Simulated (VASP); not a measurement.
```
CELL_PARAMETERS angstrom
      0.00000     2.22883     2.22883
      2.22883     0.00000     2.22883
      2.22883     2.22883     0.00000
ATOMIC_POSITIONS crystal
  Ca 0.00000 0.00000 0.00000
```

Method: PBE GGA, VASP's PBE PAW potentials (set 64) (plane waves; VASP). Settings: 500 eV cut-off, 14×14×14 Γ-centred mesh, first-order Methfessel-Paxton smearing of 0.10 eV, potentials Ca_sv.

### Question
The ions, cell shape and volume at an external pressure of 30.0 GPa are relaxed. Give the cell that the relaxation ends in.

### Answer

```
CELL_PARAMETERS angstrom
      0.00000     2.22360     2.22360
      2.22360     0.00000     2.22360
      2.22360     2.22360     0.00000
ATOMIC_POSITIONS crystal
  Ca 0.00000 0.00000 0.00000
```
Space group Fm-3m (225), at a tolerance of 0.03 Å.

### Question
How do energy and volume change from the first to the last step?

### Answer
The energy (σ→0) changes by +28.8 meV/atom and the volume by -0.7 %, in 3 ionic steps.

```json
[
 {"step": "1", "E(σ→0) (eV)": "-0.7233", "max force (eV/Å)": "0.000", "pressure (GPa)": "29.42", "volume (Å³)": "22.14"},
 {"step": "2", "E(σ→0) (eV)": "-0.6754", "max force (eV/Å)": "0.000", "pressure (GPa)": "30.36", "volume (Å³)": "21.89"},
 {"step": "3", "E(σ→0) (eV)": "-0.6945", "max force (eV/Å)": "0.000", "pressure (GPa)": "29.99", "volume (Å³)": "21.99"}
]
```

The crystal is elemental Ca held in the fcc structure, its phase at ambient pressure. This run relaxes it under an external pressure of 30 GPa, where real calcium is bcc, so the cell is that of a hypothetical compressed fcc phase. Symmetry was kept, so distortions that lower it aren't found.
